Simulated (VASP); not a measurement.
VASP runs on TaN (space group Fm-3m) share one base input (PBE GGA, plane waves, VASP's PBE PAW potentials (set 64)) and change the settings named in each case.

**INCAR**
```
SYSTEM = TaN
PREC = Accurate
ENCUT = 400
EDIFF = 1E-6
NELM = 100
ALGO = Normal
LREAL = .FALSE.
LASPH = .TRUE.
ISMEAR = 0
SIGMA = 0.2
GGA = PE
LMAXMIX = 6
LWAVE = .FALSE.
LCHARG = .FALSE.
ISIF = 2
```

POSCAR:
```
TaN
1
    0.0000000000     2.2113250000     2.2113250000
    2.2113250000     0.0000000000     2.2113250000
    2.2113250000     2.2113250000     0.0000000000
Ta N
1 1
Direct
  0.5000000000   0.5000000000   0.5000000000
  0.0000000000   0.0000000000   0.0000000000
```

**KPOINTS**
```
Automatic
0
gamma
9 9 9
```

POTCAR, in this order: Ta_pv N (PBE.64 set). Program: vasp_std.

```
change                                                                                                              E (eV/atom)  P (GPa)  −TS (eV)
------------------------------------------------------------------------------------------------------------------  -----------  -------  --------
base run                                                                                                               -10.9152    -3.74   -0.0182
GGA removed, POTCAR Ta_pv N (LDA.64 set)                                                                                      …        …         …
GGA_COMPAT = .FALSE., LNONCOLLINEAR = .TRUE., LSORBIT = .TRUE., MAGMOM = 0.0 0.0 0.0 0.0 0.0 0.0, program vasp_ncl     -11.2510    -3.06   -0.0179
KPOINTS 4×4×4 Γ-centred mesh                                                                                                  …        …         …
LDAU = .TRUE., LDAUJ = 0 0, LDAUL = 2 -1, LDAUTYPE = 2, LDAUU = 2.0 0                                                   -9.9966     1.99   -0.0174
```

Fill in the missing entries.

- GGA removed, POTCAR Ta_pv N (LDA.64 set), E (eV/atom): -12.0519
- GGA removed, POTCAR Ta_pv N (LDA.64 set), P (GPa): -18.69
- GGA removed, POTCAR Ta_pv N (LDA.64 set), −TS (eV): -0.0187
- KPOINTS 4×4×4 Γ-centred mesh, E (eV/atom): -10.8926
- KPOINTS 4×4×4 Γ-centred mesh, P (GPa): -2.68
- KPOINTS 4×4×4 Γ-centred mesh, −TS (eV): -0.0355

Energies of different potentials or functionals have different zeros.

The structure comes from a computed database's TaN entry; how it stands against other phases isn't given here. The cell was not relaxed at this level. The pressures also include the Pulay stress of the 400 eV cutoff, which makes them too negative, so their sign alone doesn't show whether the cell is too large.
